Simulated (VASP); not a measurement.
Level of theory: PBE GGA, VASP's PBE PAW potentials (set 64) (plane waves; VASP).

Input for VASP

File KPOINTS:
```
k-points along high-symmetry lines
15
Line-mode
Reciprocal
  0.000000   0.000000   0.000000 ! GAMMA
  0.500000   0.000000   0.500000 ! X

  0.500000   0.000000   0.500000 ! X
  0.625000   0.250000   0.625000 ! U

  0.375000   0.375000   0.750000 ! K
  0.000000   0.000000   0.000000 ! GAMMA

  0.000000   0.000000   0.000000 ! GAMMA
  0.500000   0.500000   0.500000 ! L

  0.500000   0.500000   0.500000 ! L
  0.500000   0.250000   0.750000 ! W

  0.500000   0.250000   0.750000 ! W
  0.500000   0.000000   0.500000 ! X
```

### INCAR
```
ALGO = Normal
EDIFF = 1E-7
ENCUT = 400
GGA = PE
ICHARG = 11
ISMEAR = 0
LASPH = .True.
LCHARG = .False.
LMAXMIX = 6
LORBIT = 11
LREAL = .False.
LWAVE = .False.
NELM = 100
PREC = Accurate
SIGMA = 0.05
SYSTEM = EuS
```

### POSCAR
```
EuS
4.1548570
  0.0000000000   0.7071067804   0.7071067804
  0.7071067804   0.0000000000   0.7071067804
  0.7071067804   0.7071067804   0.0000000000
Eu S
1 1
direct
  0.0000000000   0.0000000000   0.0000000000
  0.5000000000   0.5000000000   0.5000000000
```

POTCAR, in this order: Eu_2 S (PBE.64 set). Program: vasp_std. Read from the step before: CHGCAR.

Output

OUTCAR:
```
 ion  position               nearest neighbor table
   1  0.000  0.000  0.000-   2 2.94   2 2.94   2 2.94   2 2.94   2 2.94   2 2.94
   2  0.500  0.500  0.500-   1 2.94   1 2.94   1 2.94   1 2.94   1 2.94   1 2.94
  LATTYP: Found a face centered cubic cell.
 ALAT       =     5.8758551126
 Subroutine PRICEL returns:
 Original cell was already a primitive cell.
 Subroutine GETGRP returns: Found 48 space group operations
The static configuration has the point symmetry O_h .
The dynamic configuration has the point symmetry O_h .
 Subroutine INISYM returns: Found 48 space group operations
   k-points           NKPTS =     90   k-points in BZ     NKDIM =     90   number of bands    NBANDS=     11
   number of dos      NEDOS =    301   number of ions     NIONS =      2
   total plane-waves  NPLWV =  21952
   dimension x,y,z NGX =    28 NGY =   28 NGZ =   28
   dimension x,y,z NGXF=    56 NGYF=   56 NGZF=   56
   ions per type =               1   1
   PREC   = accura    normal or accurate (medium, high low for compatibility)
   ISTART =      0    job   : 0-new  1-cont  2-samecut
   ICHARG =     11    charge: 1-file 2-atom 10-const
   ISPIN  =      1    spin polarized calculation?
   LNONCOLLINEAR =      F non collinear calculations
   LSORBIT =      F    spin-orbit coupling
   INIWAV =      1    electr: 0-lowe 1-rand  2-diag
   ENCUT  =  400.0 eV  29.40 Ry    5.42 a.u.   6.78  6.78  6.78*2*pi/ulx,y,z
...
```

### OSZICAR
```
       N       E                     dE             d eps       ncg     rms          rms(c)
DAV:   1     0.558014668070E+02    0.55801E+02   -0.52605E+03  2164   0.914E+02
DAV:   2    -0.368198956635E+01   -0.59483E+02   -0.55363E+02  2951   0.260E+02
DAV:   3    -0.911208948030E+01   -0.54301E+01   -0.47450E+01  3266   0.571E+01
DAV:   4    -0.922186305524E+01   -0.10977E+00   -0.10916E+00  3113   0.624E+00
DAV:   5    -0.922458240340E+01   -0.27193E-02   -0.27136E-02  3197   0.928E-01
DAV:   6    -0.922462219989E+01   -0.39796E-04   -0.39788E-04  3036   0.102E-01
DAV:   7    -0.922462307954E+01   -0.87965E-06   -0.87965E-06  3263   0.130E-02
DAV:   8    -0.922462308602E+01   -0.64852E-08   -0.64827E-08  2465   0.129E-03
   1 F= -.92246231E+01 E0= -.92246231E+01  d E =-.181733E-15
```

File OUTCAR:
```
 val. band max:        1.9427485831   @ k =   0.0000   0.0000   0.0000

 cond. band min:       3.9532659032   @ k =   0.5000   0.0000   0.5000



 k-point     1 :       0.0000    0.0000    0.0000
  band No.  band energies     occupation
      1     -14.0865      2.00000
      2     -14.0865      2.00000
      3     -14.0865      2.00000
      4      -9.1209      2.00000
      5       1.9427      2.00000
      6       1.9427      2.00000
      7       1.9427      2.00000
      8       5.8840      0.00000
      9       6.0175      0.00000
     10       6.0175      0.00000
     11       6.0189      0.00000

 k-point     2 :       0.0357    0.0000    0.0357
  band No.  band energies     occupation
      1     -14.0943      2.00000
      2     -14.0882      2.00000
      3     -14.0882      2.00000
      4      -9.1031      2.00000
      5       1.8285      2.00000
      6       1.9277      2.00000
      7       1.9277      2.00000
      8       5.9641      0.00000
      9       5.9745      0.00000
     10       6.0759      0.00000
     11       6.0759      0.00000

 k-point     3 :       0.0714    0.0000    0.0714
  band No.  band energies     occupation
      1     -14.1166      2.00000
      2     -14.0931      2.00000
      3     -14.0931      2.00000
      4      -9.0523      2.00000
      5       1.5372      2.00000
      6       1.8861      2.00000
      7       1.8861      2.00000
      8       5.8533      0.00000
      9       6.1362      0.00000
     10       6.2467      0.00000
     11       6.2468      0.00000

 k-point     4 :       0.1071    0.0000    0.1071
  band No.  band energies     occupation
      1     -14.1505      2.00000
      2     -14.1010      2.00000
      3     -14.1010      2.00000
      4      -8.9761      2.00000
      5       1.1672      2.00000
      6       1.8264      2.00000
      7       1.8264      2.00000
      8       5.6730      0.00000
      9       6.3160      0.00000
     10       6.5187      0.00000
...
```

The 4f electrons are frozen in the core of the lanthanide potential, so 4f levels, which can set the real gap, and their magnetism are missing. The density is held fixed in this step, so its total energy and stress have no physical meaning.

The compound is EuS in the rock salt structure. It was relaxed first.
